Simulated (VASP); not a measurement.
A convergence study with VASP on Al (fcc): one setting is varied, all else stays as given below, so the limit is that of these other settings.

```yaml
crystal:
  lattice:
    - [0.00000, 2.02500, 2.02500]
    - [2.02500, 0.00000, 2.02500]
    - [2.02500, 2.02500, 0.00000]
  atoms:
    - { symbol: Al, position: [0.00000, 0.00000, 0.00000] }
```

Level of theory: LDA (Ceperley-Alder, Perdew-Zunger), VASP's LDA PAW potentials (set 64) (plane waves; VASP). The tightest run used: 550 eV cut-off, 25×25×25 Γ-centred mesh, tetrahedra with Blöchl corrections, potentials Al.

```json
[
 {"setting": "3×3×3 mesh", "E (eV/atom)": "-4.3810", "pressure (GPa)": "-6.25", "irreducible k-points": "4"},
 {"setting": "4×4×4 mesh", "E (eV/atom)": "-4.2254", "pressure (GPa)": "-5.55", "irreducible k-points": "8"},
 {"setting": "5×5×5 mesh", "E (eV/atom)": "-4.1393", "pressure (GPa)": "-4.24", "irreducible k-points": "10"},
 {"setting": "6×6×6 mesh", "E (eV/atom)": "-4.2151", "pressure (GPa)": "-4.27", "irreducible k-points": "16"},
 {"setting": "7×7×7 mesh", "E (eV/atom)": "-4.2006", "pressure (GPa)": "-4.34", "irreducible k-points": "20"},
 {"setting": "8×8×8 mesh", "E (eV/atom)": "-4.1952", "pressure (GPa)": "-4.41", "irreducible k-points": "29"},
 {"setting": "9×9×9 mesh", "E (eV/atom)": "-4.1631", "pressure (GPa)": "-4.76", "irreducible k-points": "35"},
 {"setting": "10×10×10 mesh", "E (eV/atom)": "-4.1724", "pressure (GPa)": "-4.32", "irreducible k-points": "47"},
 {"setting": "11×11×11 mesh", "E (eV/atom)": "-4.1819", "pressure (GPa)": "-4.12", "irreducible k-points": "56"},
 {"setting": "12×12×12 mesh", "E (eV/atom)": "-4.1868", "pressure (GPa)": "-4.08", "irreducible k-points": "72"},
 {"setting": "13×13×13 mesh", "E (eV/atom)": "-4.1807", "pressure (GPa)": "-4.25", "irreducible k-points": "84"}
]
```

Q: These are the cheaper rows. Estimate the results at 25×25×25 mesh, and how far the last row shown lies from them.

A: 
```
quantity        tightest run  last row shown is off by
--------------  ------------  ------------------------
E (eV/atom)          -4.1817                    0.0010
pressure (GPa)         -3.86                     -0.39
```

The compound is Al in the fcc structure. The cell was not relaxed at this level.
